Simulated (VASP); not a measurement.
GaF: relaxation of cell and atoms with RPBE+D4

GaF:

```
CELL_PARAMETERS angstrom
0.00000 2.57696 2.57696
2.57696 0.00000 2.57696
2.57696 2.57696 0.00000
ATOMIC_POSITIONS crystal
Ga 0.25000 0.25000 0.25000
F 0.00000 0.00000 0.00000
```

The cell was built by a generator and needn't be a form met in nature.

```
Program                : VASP 6.6.1
Task                   : relaxation of cell and atoms
Functional             : RPBE
Dispersion             : D4
Potentials or basis    : VASP PAW PBE potentials, release 64 (Ga_d, F)
Cutoff                 : 600 eV
k mesh                 : 9 × 9 × 9
Occupations            : fermi-dirac, width 0.05 eV
Spin                   : no spin polarisation
Further INCAR settings : ALGO = Normal; EDIFF = 1e-06; IBRION = 2; EDIFFG = -0.02; NSW = 40; ISIF = 3
```

The relaxed volume is 22.52 Å³/atom, the relaxed cell is a = 3.994 Å, b = 3.994 Å, c = 3.994 Å, α = 60.00°, β = 60.00°, γ = 60.00° and the space group after relaxing (to 0.05 Å) is F-43m (No. 216). The energy gained by relaxing is 340.8 meV/atom and the ionic steps are 8. The pressure after relaxing is -0.1 GPa, the band gap on the k mesh is 2.42 eV, indirect (least direct gap 2.44 eV) and the dispersion energy per atom is -0.469 eV.

Step by step:
```
step  energy change (eV)  largest force (eV/Å)  pressure (GPa)  volume (Å³)
   1              0.0000                0.0000           13.89        34.23
   2             -0.6286                0.0000            8.57        42.12
   3              0.3758                0.0000          -11.05        72.85
   4             -0.6386                0.0000           -1.26        50.45
   5             -0.6497                0.0000           -1.53        49.14
   6             -0.6802                0.0000           -0.63        45.54
   7             -0.6766                0.0000            1.67        43.80
   8             -0.6815                0.0000           -0.13        45.04
```

Final structure:
```
Ga F
1.0
     0.00000    2.82400    2.82400
     2.82400    0.00000    2.82400
     2.82400    2.82400    0.00000
Ga F
1 1
Cartesian
  1.4120 1.4120 1.4120
  0.0000 0.0000 0.0000
```

Levels at points of the mesh, in eV from the valence-band top:
| k point | band 6 | band 7 | band 8 | band 9 | band 10 | band 11 | band 12 | band 13 | band 14 |
| --- | --- | --- | --- | --- | --- | --- | --- | --- | --- |
| (0.00, 0.00, 0.00) | -13.52 | -3.96 | -3.41 | -3.41 | -3.41 | 6.58 | 6.58 | 6.58 | 10.33 |

It took 2.3 min on 1 thread of AMD EPYC 7R13 Processor (Zen 3) (shared host), peak memory 0.15 GiB.

Caveat: the volume moved by over 15 % at a fixed basis, so the end points are rough; the PAW data sets were made with another functional, which shifts forces and pressure a little; an odd mesh through Γ misses points on the zone boundary, where band edges often lie.
